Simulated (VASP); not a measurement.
Li₂Se (antifluorite): the cohesive energy from VASP (plane waves, PAW) at several levels of theory. Atoms are spin-polarised in a large box without symmetry, with the spin fixed by Hund's rule, and may not be in the lowest state of each functional; no zero-point energy is added.

```json
[
 {"level": "LDA", "cohesive energy (eV/atom)": "3.70"},
 {"level": "PBE", "cohesive energy (eV/atom)": "3.22"},
 {"level": "PBEsol", "cohesive energy (eV/atom)": "3.38"},
 {"level": "RPBE", "cohesive energy (eV/atom)": "3.03"},
 {"level": "PBE-D3(BJ)", "cohesive energy (eV/atom)": "3.49"},
 {"level": "r2SCAN", "cohesive energy (eV/atom)": "3.37"}
]
```

The cell of the LDA run:

```cif
data_Li8Se4
_chemical_formula_sum 'Li8 Se4'
_space_group_name_H-M_alt 'Fm-3m'
_space_group_IT_number 225
_space_group_name_Hall '-F 4 2 3'
_cell_length_a 5.85513
_cell_length_b 5.85513
_cell_length_c 5.85513
_cell_angle_alpha 90.000
_cell_angle_beta 90.000
_cell_angle_gamma 90.000
loop_
_atom_site_label
_atom_site_type_symbol
_atom_site_symmetry_multiplicity
_atom_site_Wyckoff_symbol
_atom_site_fract_x
_atom_site_fract_y
_atom_site_fract_z
_atom_site_occupancy
Li1 Li 8 c 0.25000 0.25000 0.25000 1
Se1 Se 4 a 0.00000 0.00000 0.00000 1
```
(The calculation used a cell of 3 atoms; values per cell refer to that cell.)

Only levels that ran to the end are used. Left out are those held back, those with too coarse a band path, GW runs whose mesh misses a band edge, hybrids' fits of cells that aren't cubic and levels without matching references; a question may draw on a part of the rest.
